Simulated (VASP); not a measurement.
# CaGe2Au2 (I4/mmm) in VASP: single point with r2SCAN

Aim: the single point of CaGe2Au2 with r2SCAN.

Program: VASP 6.6.1. These are calculated values, not measurements. Logs are shortened: lines on timing, memory, paths and dates and some standing lists are left out, and cuts for length are marked.

### 1 The cell of the first run

It takes space group I4/mmm (No. 139, tetragonal). The conventional cell has a = 4.333 Å, b = 4.333 Å, c = 10.938 Å, α = 90.00°, β = 90.00°, γ = 90.00°. Within 3.5 Å of Au (site symmetry -4m2) lie 4 Ge at 2.65 Å and 4 Au at 3.06 Å and 4 Ca at 3.49 Å. Within 3.3 Å of Ge (site symmetry 4mm) lie 1 Ge at 2.43 Å and 4 Au at 2.65 Å and 4 Ca at 3.30 Å. Ca (site symmetry 4/mmm) has 10 Ge at 3.30 to 4.25 Å and 8 Au at 3.49 Å and 4 Ca at 4.33 Å within 4.4 Å.

### 2 Single point, r2SCAN

POSCAR reads:

```
CaGe2Au2
1.0
    0.0000000000      4.3331310000      0.0000000000
    4.3331310000      0.0000000000      0.0000000000
    2.1665650000      2.1665650000     -5.4689510000
Au Ge Ca
2 2 1
Direct
    0.7500000000      0.2500000000      0.5000000000
    0.2500000000      0.7500000000      0.5000000000
    0.3890000000      0.3890000000      0.2220000000
    0.6110000000      0.6110000000      0.7780000000
    0.0000000000      0.0000000000      0.0000000000
```

INCAR.step1 reads:

```
SYSTEM = CaGe2Au2
  ALGO = Normal
  EDIFF = 1E-4
  ENCUT = 520
  GGA = PE
  ISMEAR = -1
  LASPH = .TRUE.
  LCHARG = .FALSE.
  LREAL = .FALSE.
  LWAVE = .TRUE.
  NBANDS = 38
  NELM = 60
  PREC = Accurate
  SIGMA = 0.054
```

INCAR.step2 reads:

```
SYSTEM = CaGe2Au2
  ALGO = Normal
  EDIFF = 1E-6
  ENCUT = 520
  ISIF = 2
  ISMEAR = -1
  ISTART = 1
  LASPH = .TRUE.
  LCHARG = .TRUE.
  LELF = .TRUE.
  LMIXTAU = .TRUE.
  LREAL = .FALSE.
  LVHAR = .TRUE.
  LWAVE = .FALSE.
  METAGGA = R2SCAN
  NBANDS = 38
  NELM = 60
  PREC = Accurate
  SIGMA = 0.054
```

KPOINTS reads:

```
k-points
0
G
  8 8 8
  0 0 0
```

Potentials or basis: VASP PAW PBE potentials, release 64 (Au, Ge_d, Ca_sv).

Run with:

```bash
$ cat potpaw_PBE.64/Au/POTCAR potpaw_PBE.64/Ge_d/POTCAR potpaw_PBE.64/Ca_sv/POTCAR > POTCAR
$ cp INCAR.step1 INCAR
$ mpirun -np 1 vasp_std > vasp.out
$ cp INCAR.step2 INCAR
$ mpirun -np 1 vasp_std > vasp.out
```

OUTCAR:

```text
SYSTEM = CaGe2Au2
   EDIFF = 1E-6
   ENCUT = 520
   ISIF = 2
   ISMEAR = -1
   ISTART = 1
   LASPH = .TRUE.
   LREAL = .FALSE.
   METAGGA = R2SCAN
   NELM = 60
   PREC = Accurate

 ion  position               nearest neighbor table
   1  0.750  0.250  0.500-   3 2.65   4 2.65   3 2.65   4 2.65   2 3.06   2 3.06   2 3.06   2 3.06

   2  0.250  0.750  0.500-   3 2.65   4 2.65   3 2.65   4 2.65   1 3.06   1 3.06   1 3.06   1 3.06

   3  0.389  0.389  0.222-   4 2.43   2 2.65   1 2.65   2 2.65   1 2.65
   4  0.611  0.611  0.778-   3 2.43   2 2.65   1 2.65   1 2.65   2 2.65
   5  0.000  0.000  0.000-

  LATTYP: Found a body centered tetragonal cell.
 ALAT       =     4.3331310000
 C/A-ratio  =     2.5242490938

  Lattice vectors:

 A1 = (  -2.1665650000,   2.1665660000,   5.4689510000)
 A2 = (   2.1665660000,  -2.1665650000,   5.4689510000)
 A3 = (   2.1665650000,   2.1665650000,  -5.4689510000)

Analysis of symmetry for initial positions (statically):
=====================================================================
 Subroutine PRICEL returns:
 Original cell was already a primitive cell.

 Routine SETGRP: Setting up the symmetry group for a
 body centered tetragonal supercell.

 Subroutine GETGRP returns: Found 16 space group operations
 (whereof 16 operations were pure point group operations)
 out of a pool of 16 trial point group operations.

The static configuration has the point symmetry D_4h.

Analysis of symmetry for dynamics (positions and initial velocities):
=====================================================================
 Subroutine PRICEL returns:
 Original cell was already a primitive cell.

 Routine SETGRP: Setting up the symmetry group for a
 body centered tetragonal supercell.

 Subroutine GETGRP returns: Found 16 space group operations
 (whereof 16 operations were pure point group operations)
 out of a pool of 16 trial point group operations.

The dynamic configuration has the point symmetry D_4h.

 Subroutine INISYM returns: Found 16 space group operations
 (whereof 16 operations are pure point group operations),
 and found     1 'primitive' translations

----------------------------------------------------------------------------------------

                                     Primitive cell

  volume of cell :     102.6852

  direct lattice vectors                    reciprocal lattice vectors
     0.000000000  4.333131000  0.000000000     0.000000000  0.230780006  0.091425190
     4.333131000  0.000000000  0.000000000     0.230780006  0.000000000  0.091425190
     2.166565000  2.166565000 -5.468951000     0.000000000  0.000000000 -0.182850422

  length of vectors
     4.333131000  4.333131000  6.268766453     0.248229685  0.248229685  0.182850422

  position of ions in fractional coordinates (direct lattice)
     0.750000000  0.250000000  0.500000000
     0.250000000  0.750000000  0.500000000
     0.389000000  0.389000000  0.222000000
     0.611000000  0.611000000  0.778000000
     0.000000000  0.000000000  0.000000000

  ion indices of the primitive-cell ions
   primitive index   ion index
                 1           1
                 2           2
                 3           3
                 4           4
                 5           5

----------------------------------------------------------------------------------------

 KPOINTS: k-points

Automatic generation of k-mesh.
 Grid dimensions read from file:
 generate k-points for:    8    8    8

 Generating k-lattice:

  Cartesian coordinates                     Fractional coordinates (reciprocal lattice)
     0.000000000  0.028847501  0.011428149     0.125000000  0.000000000  0.000000000
     0.028847501  0.000000000  0.011428149     0.000000000  0.125000000  0.000000000
     0.000000000  0.000000000 -0.022856303     0.000000000  0.000000000  0.125000000

  Length of vectors
     0.031028711  0.031028711  0.022856303

  Shift w.r.t. Gamma in fractional coordinates (k-lattice)
     0.000000000  0.000000000  0.000000000

 Subroutine IBZKPT returns following result:
 ===========================================

 Found     59 irreducible k-points:

 Following reciprocal coordinates:
            Coordinates               Weight
  0.000000  0.000000  0.000000      1.000000
  0.125000  0.000000  0.000000      8.000000
  0.250000  0.000000  0.000000      8.000000
  0.375000  0.000000  0.000000      8.000000
  0.500000  0.000000  0.000000      4.000000
  0.125000  0.125000  0.000000      8.000000
[... 16 lines left out ...]
  0.250000  0.000000  0.125000      4.000000
  0.375000  0.000000  0.125000      8.000000
 [... further k-points ...]
   k-points           NKPTS =     59   k-points in BZ     NKDIM =     59   number of bands    NBANDS=     38
   number of dos      NEDOS =    301   number of ions     NIONS =      5
   total plane-waves  NPLWV =  49152
   dimension x,y,z NGX =    32 NGY =   32 NGZ =   48
   dimension x,y,z NGXF=    64 NGYF=   64 NGZF=   96
   ions per type =               2   2   1
   NGX,Y,Z   is equivalent  to a cutoff of  12.28, 12.28, 12.73 a.u.
   NGXF,Y,Z  is equivalent  to a cutoff of  24.55, 24.55, 25.46 a.u.
 SYSTEM =  CaGe2Au2
   PREC   = accura    normal or accurate (medium, high low for compatibility)
   ISTART =      1    job   : 0-new  1-cont  2-samecut
   ICHARG =      0    charge: 1-file 2-atom 10-const
   ISPIN  =      1    spin polarized calculation?
   LNONCOLLINEAR =      F non collinear calculations
   LSORBIT =      F    spin-orbit coupling
   LASPH  =      T    aspherical Exc in radial PAW
   ENCUT  =  520.0 eV  38.22 Ry    6.18 a.u.   8.06  8.06 11.66*2*pi/ulx,y,z
   NELM   =     60;   NELMIN=  2; NELMDL=  0     # of ELM steps
   EDIFF  = 0.1E-05   stopping-criterion for ELM
   LREAL  =      F    real-space projection
   EDIFFG = 0.1E-04   stopping-criterion for IOM
   NSW    =      0    number of steps for IOM
   IBRION =     -1    ionic relax: 0-MD 1-quasi-New 2-CG
   NFREE  =      0    steps in history (QN), initial steepest desc. (CG)
   ISIF   =      2    stress and relaxation
   ISYM   =      2    0-nonsym 1-usesym 2-fastsym
   POTIM  = 0.5000    time-step for ionic-motion
   TEBEG  =    0.0;   TEEND  =   0.0 temperature during run
   PSTRESS=    0.0 pullay stress
   NELECT =      60.0000    total number of electrons
   NUPDOWN=      -1.0000    fix difference up-down
   EMIN   =  10.00;   EMAX   =-10.00  energy-range for DOS
   EFERMI =   0.00;   METHOD = LEGACY
   ISMEAR =    -1;   SIGMA  =   0.05  broadening in eV -4-tet -1-fermi 0-gaus
   EFERMI_NEDOS =   21; number of points for ismear=-14 and -15
   IALGO  =     38    algorithm
   IMIX   =      4    mixing-type and parameters
     AMIX     =   0.40;   BMIX     =  1.00
     AMIX_MAG =   1.60;   BMIX_MAG =  1.00
  volume/ion in A,a.u.               =      20.54       138.59
  Fermi-wavevector in a.u.,A,eV,Ry     =   1.368640  2.586355 25.486114  1.873177
  Thomas-Fermi vector in A             =   2.494587
   LORBIT       =      0    0 simple, 1 ext, 2 COOP (PROOUT), +10 PAW based schemes
   METAGGA = R2SCAN    functional components
   LHFCALC =     F    Hartree Fock is set to
   AEXX    =    0.0000 exact exchange contribution
   IVDW    =     0    specifies the selected vdW correction
   LEPSILON=     F    determine dielectric tensor
   LRPA    =     F    only Hartree local field effects (RPA)
 non-spin polarized calculation
  energy-cutoff  :      520.00
  volume of cell :      102.69
 maximum number of plane-waves:      2798
   NGX = 17   NGY = 17   NGZ = 23

 number of electron      59.9999971 magnetization

 Free energy of the ion-electron system (eV)
  ---------------------------------------------------
  ext. energy  EPLUGINS =         0.00000000
  ---------------------------------------------------
  free energy    TOTEN  =      -138.18646082 eV

  energy without entropy =     -138.16798331  energy(sigma->0) =     -138.17722206

 E-fermi :   6.4959     XC(G=0): -11.7967

 val. band max:        6.4931061049   @ k =  -0.2500  -0.3750   0.1250
 cond. band min:       6.5251976700   @ k =   0.3750   0.2500   0.0000
 fundamental gap:      0.0320915651
 Fermi energy:         6.4959445963

 k-point     1 :       0.0000    0.0000    0.0000
  band No.  band energies     occupation
      1     -36.6409      2.00000
      2     -18.9833      2.00000
      3     -18.8878      2.00000
      4     -18.8878      2.00000
      5     -18.8094      2.00000
      6     -18.8013      2.00000
[... 30 lines left out ...]
     37      11.2862      0.00000
     38      11.5716      0.00000

 k-point     2 :       0.1250    0.0000    0.0000
  band No.  band energies     occupation
      1     -36.6407      2.00000
      2     -18.9832      2.00000
      3     -18.8879      2.00000
      4     -18.8877      2.00000
      5     -18.8094      2.00000
      6     -18.8016      2.00000
[... 30 lines left out ...]
     37      10.8504      0.00000
     38      11.4979      0.00000

 k-point     3 :       0.2500    0.0000    0.0000
  band No.  band energies     occupation
      1     -36.6403      2.00000
      2     -18.9830      2.00000
      3     -18.8884      2.00000
      4     -18.8875      2.00000
      5     -18.8093      2.00000
      6     -18.8024      2.00000
[... 30 lines left out ...]
     37      11.2102      0.00000
     38      11.2152      0.00000

 k-point     4 :       0.3750    0.0000    0.0000
  band No.  band energies     occupation
      1     -36.6399      2.00000
      2     -18.9828      2.00000
      3     -18.8888      2.00000
      4     -18.8873      2.00000
      5     -18.8092      2.00000
      6     -18.8032      2.00000
[... 30 lines left out ...]
     37      11.0361      0.00000
     38      11.7585      0.00000
[... 703 lines left out ...]
      4     -18.8878      2.00000
      5     -18.8099      2.00000
      6     -18.8010      2.00000
[... 30 lines left out ...]
     37      11.0556      0.00000
     38      11.4721      0.00000

 k-point    23 :       0.2500    0.0000    0.1250
  band No.  band energies     occupation
      1     -36.6403      2.00000
      2     -18.9830      2.00000
      3     -18.8884      2.00000
      4     -18.8875      2.00000
      5     -18.8089      2.00000
      6     -18.8026      2.00000
[... 30 lines left out ...]
     37      11.2307      0.00000
     38      11.3397      0.00000

 k-point    24 :       0.3750    0.0000    0.1250
  band No.  band energies     occupation
      1     -36.6399      2.00000
      2     -18.9828      2.00000
      3     -18.8888      2.00000
      4     -18.8873      2.00000
      5     -18.8088      2.00000
      6     -18.8034      2.00000
[... 30 lines left out ...]
     37      10.9640      0.00000
     38      11.9073      0.00000

 [... further k-points ...]

------------------------ aborting loop because EDIFF is reached ----------------------------------------

  FORCE on cell =-STRESS in cart. coord.  units (eV):
  Direction    XX          YY          ZZ          XY          YZ          ZX
  --------------------------------------------------------------------------------------
  -------------------------------------------------------------------------------------
  Total        0.0624285      0.0624285     -2.4698817     -0.0000000     -0.0000002     -0.0000002
  in kB        0.9740598      0.9740598    -38.5371025     -0.0000000     -0.0000035     -0.0000035
  external PRESSURE =     -12.1963277 kB  Pullay stress =       0.0000000 kB

 VOLUME and BASIS-vectors are now :
 -----------------------------------------------------------------------------
  energy-cutoff  :      520.00
  volume of cell :      102.69
      direct lattice vectors                 reciprocal lattice vectors
     0.000000000  4.333131000  0.000000000     0.000000000  0.230780006  0.091425190
     4.333131000  0.000000000  0.000000000     0.230780006  0.000000000  0.091425190
     2.166565000  2.166565000 -5.468951000     0.000000000  0.000000000 -0.182850422

 POSITION                                       TOTAL-FORCE (eV/Angst)
 -----------------------------------------------------------------------------------
      2.16657      4.33313     -2.73448        -0.000000      0.000000     -0.000000
      4.33313      2.16657     -2.73448         0.000000     -0.000000     -0.000000
      2.16657      2.16657     -1.21411        -0.000000     -0.000000     -0.395814
      4.33313      4.33313     -4.25484         0.000000      0.000000      0.395814
      0.00000      0.00000      0.00000        -0.000000      0.000000     -0.000000
 -----------------------------------------------------------------------------------
    total drift:                                0.000000     -0.000000      0.000000

  FREE ENERGIE OF THE ION-ELECTRON SYSTEM (eV)
  ---------------------------------------------------
  free  energy   TOTEN  =      -138.1864608178 eV

  energy  without entropy=     -138.1679833054  energy(sigma->0) =     -138.17722206
```

It took 30 min on 1 thread of Intel Xeon 8259CL, shared host; peak memory 0.38 GiB.

Results:

- Free energy: -138.1865 eV
- Pressure: -1.2 GPa
- Largest force: 0.396 eV/Å
- Band gap on the k mesh: zero (bands 30 and 31 overlap by 3.19 eV)

Forces on the atoms (eV/Å):
```
Au   0.000  0.000  0.000
Au   0.000  0.000  0.000
Ge   0.000  0.000 -0.396
Ge   0.000  0.000  0.396
Ca   0.000  0.000  0.000
```

Stress tensor (GPa, compression positive):
```
 0.10  0.00  0.00
 0.00  0.10  0.00
 0.00  0.00 -3.85
```

Caveat: the PAW data sets were made with another functional, which shifts forces and pressure a little; spin-orbit coupling is left out, which moves the levels of the heavy elements.

The gap in the log of VASP goes by the Fermi energy; the results here count the filled bands.